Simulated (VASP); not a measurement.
Band gaps of SnF$_{4}$ (space group I4/mmm) from VASP (PAW), without and with spin-orbit coupling. Semilocal levels are at their own relaxed cell, hybrids and mBJ at PBE's; 0.00 means no gap at that level. Without a dispersion term in the relaxation, distances and binding between the weakly bound layers, chains or molecules are unreliable, and so is what depends on them.

The cell of the PBEsol run:

```cif
data_F8Sn2
_chemical_formula_sum 'Sn2 F8'
_space_group_name_H-M_alt 'I4/mmm'
_space_group_IT_number 139
_space_group_name_Hall '-I 4 2'
_cell_length_a 4.10667
_cell_length_b 4.10667
_cell_length_c 7.99210
_cell_angle_alpha 90.000
_cell_angle_beta 90.000
_cell_angle_gamma 90.000
loop_
_atom_site_label
_atom_site_type_symbol
_atom_site_symmetry_multiplicity
_atom_site_Wyckoff_symbol
_atom_site_fract_x
_atom_site_fract_y
_atom_site_fract_z
_atom_site_occupancy
Sn1 Sn 2 a 0.00000 0.00000 0.00000 1
F1 F 4 e 0.00000 0.00000 0.23739 1
F2 F 4 c 0.00000 0.50000 0.00000 1
```
(The calculation used a cell of 5 atoms; values per cell refer to that cell.)

```tsv
level	gap without SOC (eV)	gap with SOC (eV)	shift (eV)
PBEsol	3.17	…	…
r2SCAN	4.04	…	…
```

### Question
Complete the blanks.

### Answer

- r2SCAN, gap with SOC (eV): 4.05
- r2SCAN, shift (eV): +0.00 (from the unrounded gaps)
- PBEsol, gap with SOC (eV): 3.17
- PBEsol, shift (eV): +0.00

Only levels that ran to the end are used. Left out are those held back, those with too coarse a band path, GW runs whose mesh misses a band edge, hybrids' fits of cells that aren't cubic and levels without matching references; a question may draw on a part of the rest.

The structure comes from a computed database's SnF4 entry (I4/mmm); how it stands against other phases isn't given here.
